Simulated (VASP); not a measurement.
# InBiF2 in VASP: further runs

One slab, InBiF2, is run at these levels: PBE+D3(BJ); tasks: single point.

All numbers are computed with VASP 6.6.1; they aren't measurements. Logs are shortened: lines on timing, memory, paths and dates and some standing lists are left out, and cuts for length are marked.

## 1. The slab as given

The cell holds a slab with vacuum, 4 atoms: a = 5.122 Å, b = 5.122 Å, c = 33.813 Å, α = 90.00°, β = 90.00°, γ = 120.00°.

The cell was built by a generator and needn't be a form met in nature.

## 2. Single point, PBE+D3(BJ)

INCAR

```
PREC     = Accurate       # precision mode
ENCUT    = 520            # plane-wave cutoff, eV
EDIFF    = 1E-7           # SCF threshold, eV
ISMEAR   = 0              # smearing method
SIGMA    = 0.1            # smearing width, eV
LREAL    = F              # projectors in reciprocal space
LASPH    = T              # aspherical terms in the spheres
NELM     = 100            # most SCF steps
ALGO     = Fast           # electronic algorithm
ISIF     = 2              # what is computed and relaxed
LWAVE    = F              # write WAVECAR
LCHARG   = F              # write CHGCAR
LDIPOL   = T            
IDIPOL   = 3            
DIPOL    = 0.5 0.5 0.473
GGA      = PE             # functional
IVDW     = 12             # dispersion correction
NBANDS   = 29             # bands
```

KPOINTS

```
regular mesh
0
Gamma
  9 9 1
```

POSCAR

```
InBiF2
1.0
    5.1219425371      0.0000000000      0.0000000000
   -2.5609712685      4.4357323538      0.0000000000
    0.0000000000      0.0000000000     33.8133333376
In Bi F
1 1 2
Direct
    0.3333333333      0.6666666667      0.4803647526
    0.6666666667      0.3333333333      0.4658817456
    0.3333333333      0.6666666667      0.5392911800
    0.6666666667      0.3333333333      0.4054323531
```

Potentials or basis: VASP PAW PBE potentials, release 64 (In_d, Bi_d, F).

The run is started by

```
$ cat potpaw_PBE.64/In_d/POTCAR potpaw_PBE.64/Bi_d/POTCAR potpaw_PBE.64/F/POTCAR > POTCAR
$ mpirun -np 1 vasp_std > vasp.out
```

OUTCAR:

```text
PREC = Accurate
   ENCUT = 520
   EDIFF = 1E-7
   ISMEAR = 0
   LREAL = F
   LASPH = T
   NELM = 100
   ISIF = 2
   GGA = PE
   IVDW = 12
 IVDW          = 12

 ion  position               nearest neighbor table
   1  0.333  0.667  0.480-   3 1.99   2 3.00   2 3.00   2 3.00
   2  0.667  0.333  0.466-   4 2.04   1 3.00   1 3.00   1 3.00
   3  0.333  0.667  0.539-   1 1.99
   4  0.667  0.333  0.405-   2 2.04

  LATTYP: Found a hexagonal cell.
 ALAT       =     5.1219425371
 C/A-ratio  =     6.6016619852

  Lattice vectors:

 A1 = (   5.1219425371,   0.0000000000,   0.0000000000)
 A2 = (  -2.5609712685,   4.4357323538,   0.0000000000)
 A3 = (   0.0000000000,   0.0000000000,  33.8133333376)

Analysis of symmetry for initial positions (statically):
=====================================================================
 Subroutine PRICEL returns:
 Original cell was already a primitive cell.

 Routine SETGRP: Setting up the symmetry group for a
 hexagonal supercell.

 Subroutine GETGRP returns: Found  6 space group operations
 (whereof  6 operations were pure point group operations)
 out of a pool of 24 trial point group operations.

The static configuration has the point symmetry C_3v.

Analysis of symmetry for dynamics (positions and initial velocities):
=====================================================================
 Subroutine PRICEL returns:
 Original cell was already a primitive cell.

 Routine SETGRP: Setting up the symmetry group for a
 hexagonal supercell.

 Subroutine GETGRP returns: Found  6 space group operations
 (whereof  6 operations were pure point group operations)
 out of a pool of 24 trial point group operations.

The dynamic configuration has the point symmetry C_3v.

 Subroutine INISYM returns: Found  6 space group operations
 (whereof  6 operations are pure point group operations),
 and found     1 'primitive' translations

----------------------------------------------------------------------------------------

                                     Primitive cell

  volume of cell :     768.2243

  direct lattice vectors                    reciprocal lattice vectors
     5.121942537  0.000000000  0.000000000     0.195238426  0.112720958  0.000000000
    -2.560971268  4.435732354  0.000000000     0.000000000  0.225441916  0.000000000
     0.000000000  0.000000000 33.813333338     0.000000000  0.000000000  0.029574132

  length of vectors
     5.121942537  5.121942537 33.813333338     0.225441916  0.225441916  0.029574132

  position of ions in fractional coordinates (direct lattice)
     0.333333333  0.666666667  0.480364753
     0.666666667  0.333333333  0.465881746
     0.333333333  0.666666667  0.539291180
     0.666666667  0.333333333  0.405432353

  ion indices of the primitive-cell ions
   primitive index   ion index
                 1           1
                 2           2
                 3           3
                 4           4

----------------------------------------------------------------------------------------

 KPOINTS: regular mesh

Automatic generation of k-mesh.
 Grid dimensions read from file:
 generate k-points for:    9    9    1

 Generating k-lattice:

  Cartesian coordinates                     Fractional coordinates (reciprocal lattice)
     0.021693158  0.012524551  0.000000000     0.111111111 -0.000000000  0.000000000
     0.000000000  0.025049102  0.000000000     0.000000000  0.111111111  0.000000000
     0.000000000  0.000000000  0.029574132     0.000000000  0.000000000  1.000000000

  Length of vectors
     0.025049102  0.025049102  0.029574132

  Shift w.r.t. Gamma in fractional coordinates (k-lattice)
     0.000000000  0.000000000  0.000000000

 Subroutine IBZKPT returns following result:
 ===========================================

 Found     12 irreducible k-points:

 Following reciprocal coordinates:
            Coordinates               Weight
  0.000000  0.000000  0.000000      1.000000
  0.111111  0.000000  0.000000      6.000000
  0.222222  0.000000  0.000000      6.000000
  0.333333  0.000000  0.000000      6.000000
  0.444444  0.000000  0.000000      6.000000
  0.111111  0.111111  0.000000      6.000000
  0.222222  0.111111  0.000000     12.000000
  0.333333  0.111111  0.000000     12.000000
  0.444444  0.111111  0.000000      6.000000
  0.222222  0.222222  0.000000      6.000000
  0.333333  0.222222  0.000000     12.000000
  0.333333  0.333333  0.000000      2.000000
   k-points           NKPTS =     12   k-points in BZ     NKDIM =     12   number of bands    NBANDS=     29
   number of dos      NEDOS =    301   number of ions     NIONS =      4
   total plane-waves  NPLWV = 403200
   dimension x,y,z NGX =    40 NGY =   40 NGZ =  252
   dimension x,y,z NGXF=    80 NGYF=   80 NGZF=  504
   ions per type =               1   1   2
   NGX,Y,Z   is equivalent  to a cutoff of  12.98, 12.98, 12.39 a.u.
   NGXF,Y,Z  is equivalent  to a cutoff of  25.97, 25.97, 24.78 a.u.
 SYSTEM =  unknown system
   PREC   = accura    normal or accurate (medium, high low for compatibility)
   ISTART =      0    job   : 0-new  1-cont  2-samecut
   ICHARG =      2    charge: 1-file 2-atom 10-const
   ISPIN  =      1    spin polarized calculation?
   LNONCOLLINEAR =      F non collinear calculations
   LSORBIT =      F    spin-orbit coupling
   LASPH  =      T    aspherical Exc in radial PAW
   ENCUT  =  520.0 eV  38.22 Ry    6.18 a.u.   9.52  9.52 62.87*2*pi/ulx,y,z
   NELM   =    100;   NELMIN=  2; NELMDL= -5     # of ELM steps
   EDIFF  = 0.1E-06   stopping-criterion for ELM
   LREAL  =      F    real-space projection
   EDIFFG = 0.1E-05   stopping-criterion for IOM
   NSW    =      0    number of steps for IOM
   IBRION =     -1    ionic relax: 0-MD 1-quasi-New 2-CG
   NFREE  =      0    steps in history (QN), initial steepest desc. (CG)
   ISIF   =      2    stress and relaxation
   ISYM   =      2    0-nonsym 1-usesym 2-fastsym
   POTIM  = 0.5000    time-step for ionic-motion
   TEBEG  =    0.0;   TEEND  =   0.0 temperature during run
   PSTRESS=    0.0 pullay stress
   NELECT =      42.0000    total number of electrons
   NUPDOWN=      -1.0000    fix difference up-down
   EMIN   =  10.00;   EMAX   =-10.00  energy-range for DOS
   EFERMI =   0.00;   METHOD = LEGACY
   ISMEAR =     0;   SIGMA  =   0.10  broadening in eV -4-tet -1-fermi 0-gaus
   EFERMI_NEDOS =   21; number of points for ismear=-14 and -15
   IALGO  =     68    algorithm
   IMIX   =      4    mixing-type and parameters
     AMIX     =   0.40;   BMIX     =  1.00
     AMIX_MAG =   1.60;   BMIX_MAG =  1.00
  volume/ion in A,a.u.               =     192.06      1296.06
  Fermi-wavevector in a.u.,A,eV,Ry     =   0.621339  1.174160  5.252694  0.386062
  Thomas-Fermi vector in A             =   1.680808
   LORBIT       =      0    0 simple, 1 ext, 2 COOP (PROOUT), +10 PAW based schemes
   GGA     = PE    functional components
   LHFCALC =     F    Hartree Fock is set to
   AEXX    =    0.0000 exact exchange contribution
   IVDW    =    12    specifies the selected vdW correction
   LEPSILON=     F    determine dielectric tensor
   LRPA    =     F    only Hartree local field effects (RPA)
 non-spin polarized calculation
 RMM-DIIS sequential band-by-band and
 Gauss-broadening in eV      SIGMA  =   0.10
  energy-cutoff  :      520.00
  volume of cell :      768.22
 maximum number of plane-waves:     20873
 NGX is ok and might be reduce to    40
   NGX = 19   NGY = 19   NGZ =125

 dipolmoment           0.000000      0.000000     -0.000000 electrons x Angstroem

 number of electron      42.0000007 magnetization

 dipolmoment           0.000000      0.000000      0.068306 electrons x Angstroem

 Free energy of the ion-electron system (eV)
  ---------------------------------------------------
  ext. energy  EPLUGINS =         0.00000000
  ---------------------------------------------------
  free energy    TOTEN  =       -14.85426824 eV

  energy without entropy =      -14.85211705  energy(sigma->0) =      -14.85319265

 E-fermi :  -5.8727     XC(G=0):  -1.4531

 val. band max:       -5.8914467586   @ k =   0.0000   0.0000   0.0000
 cond. band min:      -5.2586127377   @ k =   0.1111   0.0000   0.0000
 fundamental gap:      0.6328340209
 Fermi energy:        -5.8727117759

 k-point     1 :       0.0000    0.0000    0.0000
  band No.  band energies     occupation
      1     -29.3910      2.00000
      2     -28.4700      2.00000
      3     -28.4700      2.00000
      4     -28.4027      2.00000
      5     -28.4027      2.00000
      6     -27.2626      2.00000
[... 21 lines left out ...]
     28       1.1946      0.00000
     29       1.6711      0.00000

 k-point     2 :       0.1111    0.0000    0.0000
  band No.  band energies     occupation
      1     -29.3909      2.00000
      2     -28.4701      2.00000
      3     -28.4700      2.00000
      4     -28.4029      2.00000
      5     -28.4026      2.00000
      6     -27.2623      2.00000
[... 21 lines left out ...]
     28       1.2643      0.00000
     29       1.7577      0.00000

 k-point     3 :       0.2222    0.0000    0.0000
  band No.  band energies     occupation
      1     -29.3907      2.00000
      2     -28.4703      2.00000
      3     -28.4700      2.00000
      4     -28.4035      2.00000
      5     -28.4024      2.00000
      6     -27.2616      2.00000
[... 21 lines left out ...]
     28       1.4489      0.00000
     29       1.6477      0.00000

 k-point     4 :       0.3333    0.0000    0.0000
  band No.  band energies     occupation
      1     -29.3906      2.00000
      2     -28.4705      2.00000
      3     -28.4701      2.00000
      4     -28.4041      2.00000
      5     -28.4021      2.00000
      6     -27.2608      2.00000
[... 21 lines left out ...]
     28       1.8277      0.00000
     29       2.0618      0.00000

 k-point     5 :       0.4444    0.0000    0.0000
  band No.  band energies     occupation
      1     -29.3904      2.00000
      2     -28.4707      2.00000
      3     -28.4701      2.00000
      4     -28.4045      2.00000
      5     -28.4020      2.00000
      6     -27.2602      2.00000
[... 21 lines left out ...]
     28       2.4764      0.00000
     29       2.7337      0.00000

 k-point     6 :       0.1111    0.1111    0.0000
  band No.  band energies     occupation
      1     -29.3908      2.00000
      2     -28.4702      2.00000
      3     -28.4700      2.00000
      4     -28.4033      2.00000
      5     -28.4025      2.00000
      6     -27.2618      2.00000
[... 21 lines left out ...]
     28       1.3755      0.00000
     29       1.5822      0.00000

 k-point     7 :       0.2222    0.1111    0.0000
  band No.  band energies     occupation
      1     -29.3906      2.00000
      2     -28.4704      2.00000
      3     -28.4701      2.00000
      4     -28.4038      2.00000
      5     -28.4023      2.00000
      6     -27.2610      2.00000
[... 21 lines left out ...]
     28       1.6565      0.00000
     29       1.8777      0.00000

 k-point     8 :       0.3333    0.1111    0.0000
  band No.  band energies     occupation
      1     -29.3905      2.00000
      2     -28.4706      2.00000
      3     -28.4701      2.00000
      4     -28.4042      2.00000
      5     -28.4022      2.00000
      6     -27.2604      2.00000
[... 21 lines left out ...]
     28       2.1576      0.00000
     29       2.4330      0.00000

 k-point     9 :       0.4444    0.1111    0.0000
  band No.  band energies     occupation
      1     -29.3904      2.00000
      2     -28.4707      2.00000
      3     -28.4701      2.00000
      4     -28.4044      2.00000
      5     -28.4021      2.00000
      6     -27.2601      2.00000
[... 21 lines left out ...]
     28       2.1824      0.00000
     29       2.9428      0.00000

 k-point    10 :       0.2222    0.2222    0.0000
  band No.  band energies     occupation
      1     -29.3905      2.00000
      2     -28.4706      2.00000
      3     -28.4702      2.00000
      4     -28.4040      2.00000
      5     -28.4024      2.00000
      6     -27.2604      2.00000
[... 21 lines left out ...]
     28       2.1070      0.00000
     29       2.3317      0.00000

 k-point    11 :       0.3333    0.2222    0.0000
  band No.  band energies     occupation
      1     -29.3904      2.00000
      2     -28.4706      2.00000
      3     -28.4702      2.00000
      4     -28.4041      2.00000
      5     -28.4025      2.00000
      6     -27.2601      2.00000
[... 21 lines left out ...]
     28       2.1877      0.00000
     29       2.7577      0.00000

 k-point    12 :       0.3333    0.3333    0.0000
  band No.  band energies     occupation
      1     -29.3903      2.00000
      2     -28.4706      2.00000
      3     -28.4703      2.00000
      4     -28.4039      2.00000
      5     -28.4028      2.00000
      6     -27.2599      2.00000
[... 21 lines left out ...]
     28       2.7121      0.00000
     29       2.7652      0.00000

------------------------ aborting loop because EDIFF is reached ----------------------------------------

 vacuum level on the upper side and lower side of the slab       (xc-potential included)         0.262        -0.273

 Edisp (eV)   -0.32237

 E8    (eV) :    -0.1552

  FORCE on cell =-STRESS in cart. coord.  units (eV):
  Direction    XX          YY          ZZ          XY          YZ          ZX
  --------------------------------------------------------------------------------------
  -------------------------------------------------------------------------------------
  Total      -0.08170    -0.08170     0.39131    -0.00000    -0.00000     0.00000
  in kB      -0.17039    -0.17039     0.81609    -0.00000    -0.00000     0.00000
  external pressure =        0.16 kB  Pullay stress =        0.00 kB

 VOLUME and BASIS-vectors are now :
 -----------------------------------------------------------------------------
  energy-cutoff  :      520.00
  volume of cell :      768.22
      direct lattice vectors                 reciprocal lattice vectors
     5.121942537  0.000000000  0.000000000     0.195238426  0.112720958  0.000000000
    -2.560971268  4.435732354  0.000000000     0.000000000  0.225441916  0.000000000
     0.000000000  0.000000000 33.813333338     0.000000000  0.000000000  0.029574132

 POSITION                                       TOTAL-FORCE (eV/Angst)
 -----------------------------------------------------------------------------------
     -0.00000      2.95715     16.24273         0.000000      0.000000     -0.126537
      2.56097      1.47858     15.75301        -0.000000     -0.000000      0.116534
     -0.00000      2.95715     18.23523        -0.000000      0.000000      0.128376
      2.56097      1.47858     13.70902         0.000000     -0.000000     -0.118373
 -----------------------------------------------------------------------------------
    total drift:                               -0.000000      0.000000      0.000758

  FREE ENERGIE OF THE ION-ELECTRON SYSTEM (eV)
  ---------------------------------------------------
  free  energy   TOTEN  =       -15.1766346743 eV

  energy  without entropy=      -15.1744834831  energy(sigma->0) =      -15.17555908

 vacuum level on the upper side and lower side of the slab         1.613         1.069
```

It took 7 min on 1 thread of Intel Xeon 6975P-C (Granite Rapids), shared host; peak memory 0.97 GiB.

Results:

```
Free energy                : -15.1766 eV
Largest force              : 0.128 eV/Å
Band gap on the k mesh     : none (metal or under the smearing width)
Dispersion energy per atom : -0.081 eV
```

Forces in eV/Å, atoms in the order of the input:
```
In   0.000  0.000 -0.127
Bi   0.000  0.000  0.117
F    0.000  0.000  0.128
F    0.000  0.000 -0.118
```

Caveat: spin-orbit coupling is left out, which moves the levels of the heavy elements.

[end of part 1 of 2]
